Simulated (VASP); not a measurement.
All values below come from r2SCAN meta-GGA, VASP's PBE PAW potentials (set 64) (plane waves; VASP 6.6.1).

A VASP calculation is set up with these files.

INCAR:
```
! general
SYSTEM  = TiN
PREC    = Accurate
ENCUT   = 600
LREAL   = F   ! projection in real space or not
LASPH   = T

! electronic loop
EDIFF   = 1E-7   ! SCF stop (eV)
NELM    = 100   ! most electronic steps
ALGO    = Normal   ! blocked Davidson
LMAXMIX = 4   ! l cut-off of mixed one-centre charges
LMIXTAU = T

! smearing
ISMEAR  = 1   ! Methfessel-Paxton
SIGMA   = 0.1   ! width (eV)

! functional
METAGGA = R2SCAN

! ions
IBRION  = 2
NSW     = 40   ! most ionic steps
ISIF    = 3   ! ions, shape and volume
EDIFFG  = -0.01   ! ionic stop
PSTRESS = 20

! output
LWAVE   = F
LCHARG  = F
```

### POSCAR
```
TiN
1.0
  0.0000000000   2.1200000000   2.1200000000
  2.1200000000   0.0000000000   2.1200000000
  2.1200000000   2.1200000000   0.0000000000
Ti N
1 1
Cartesian
  0.0000000000   0.0000000000   0.0000000000
  2.1200000000   2.1200000000   2.1200000000
```

**KPOINTS**
```
Automatic mesh
0
Gamma
14 14 14
0 0 0
```

POTCAR, in this order: Ti_sv N (PBE.64 set). Program: vasp_std.

Problem. What will the output report for the number of irreducible k-points (NKPTS), number of bands (NBANDS), largest plane-wave count, number of space-group operations, FFT grid (NGX, NGY, NGZ)?

Solution. 
```yaml
number of irreducible k-points (NKPTS): 104
number of bands (NBANDS): 12
largest_plane_wave_count: 648
number_of_space_group_operations: 48
FFT grid (NGX, NGY, NGZ): 24 × 24 × 24
```

The compound is TiN in the rock salt structure. This run relaxes it under an external pressure of 2 GPa. Symmetry was kept, so distortions that lower it aren't found. The electron count is odd and the run is not spin-polarised, which forces a metal.
